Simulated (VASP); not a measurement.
Input of a VASP 6.6.1 run:

Contents of INCAR:

```
  PREC = Accurate
  ENCUT = 520
  EDIFF = 1E-6
  ISMEAR = 0
  SIGMA = 0.1
  LREAL = F
  LASPH = T
  NELM = 100
  ALGO = Fast
  ISIF = 2
  LWAVE = F
  LCHARG = T
  LDIPOL = T
  IDIPOL = 3
  DIPOL = 0.5 0.5 0.294
  GGA = PE
  LELF = T
  LVHAR = T
  LVACPOTAV = T
  NBANDS = 14
```

File KPOINTS:

```
regular mesh
0
Gamma
  16 16 1
```

POSCAR

```
AlZn
1.0
    2.5637431368     -2.5637431368      0.0000000000
    2.5637431368      2.5637431368      0.0000000000
    0.0000000000      0.0000000000     23.8000000000
Al Zn
1 1
Direct
    0.0000000000      0.5000000000      0.2941176471
    0.5000000000      0.0000000000      0.2941176471
```

Potentials or basis: VASP PAW PBE potentials, release 64 (Al, Zn).

Launch:

```bash
$ cat potpaw_PBE.64/Al/POTCAR potpaw_PBE.64/Zn/POTCAR > POTCAR
$ mpirun -np 1 vasp_std > vasp.out
```

Q: Predict the work function of the upper face.

A: 4.28 eV.

Q: Estimate the work function of the lower face.

A: 4.28 eV.

The PBE single point behind this (2 atoms in its input) took 4.4 min of wall time on one MPI rank of Intel Xeon 6975P-C (Granite Rapids). The host was shared with other jobs.
